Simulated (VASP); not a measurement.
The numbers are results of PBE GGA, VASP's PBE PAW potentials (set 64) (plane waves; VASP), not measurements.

VASP input:

INCAR:
```
! general
SYSTEM   =  HfO2
PREC     =  Accurate
ENCUT    =  400   ! plane-wave cut-off (eV)
LREAL    =  F   ! projection in real space or not
LASPH    =  T   ! aspherical one-centre terms

! electronic loop
EDIFF    =  1E-6
NELM     =  100   ! most electronic steps
ALGO     =  Normal   ! blocked Davidson
LMAXMIX  =  6

! smearing
ISMEAR   =  -1   ! Fermi-Dirac
SIGMA    =  0.05   ! width (eV)

! functional
GGA      =  PE   ! PBE

! ions
ISIF     =  2

! output
LWAVE    =  F
LCHARG   =  F
```

**POSCAR**
```
HfO2
1
    0.0000000000     2.5490410000     2.5490410000
    2.5490410000     0.0000000000     2.5490410000
    2.5490410000     2.5490410000     0.0000000000
Hf O
1 2
Direct
  0.0000000000   0.0000000000   0.0000000000
  0.7500000000   0.7500000000   0.7500000000
  0.2500000000   0.2500000000   0.2500000000
```

KPOINTS:
```
Automatic mesh
0
Gamma
1 1 1
0 0 0
```

POTCAR, in this order: Hf_pv O (PBE.64 set). Program: vasp_std.

At this cut-off the stress carries a Pulay error, which pulls relaxed volumes low.

What does the run give for the energy per atom (σ→0), pressure?

```json
{
  "energy per atom (σ→0)": "-10.214 eV/atom",
  "pressure": "-35.12 GPa"
}
```

### OSZICAR
```
...
DAV:   7    -0.306081856481E+02    0.57070E-01   -0.64608E-01    30   0.705E+00    0.126E+01
DAV:   8    -0.306421830766E+02   -0.33997E-01   -0.12675E-01    30   0.365E+00    0.118E+00
DAV:   9    -0.306434428682E+02   -0.12598E-02   -0.11513E-02    30   0.828E-01    0.545E-01
DAV:  10    -0.306433252365E+02    0.11763E-03   -0.20168E-03    30   0.361E-01    0.142E-01
DAV:  11    -0.306432999157E+02    0.25321E-04   -0.12364E-04    44   0.953E-02    0.214E-02
DAV:  12    -0.306432879787E+02    0.11937E-04   -0.18827E-05    30   0.431E-02    0.220E-02
DAV:  13    -0.306432874966E+02    0.48209E-06   -0.13307E-06    30   0.835E-03
   1 F= -.30643287E+02 E0= -.30643287E+02  d E =-.547597E-10
```

The structure comes from a computed database's HfO2 entry; how it stands against other phases isn't given here. The cell was not relaxed at this level. The k-mesh is coarse (spacing up to 2.13 per Å, 2π included), so the numbers may not be converged in it. The run is one of a series of settings (KPOINTS 1×1×1 Γ-centred mesh against the base run), some of them coarse on purpose.
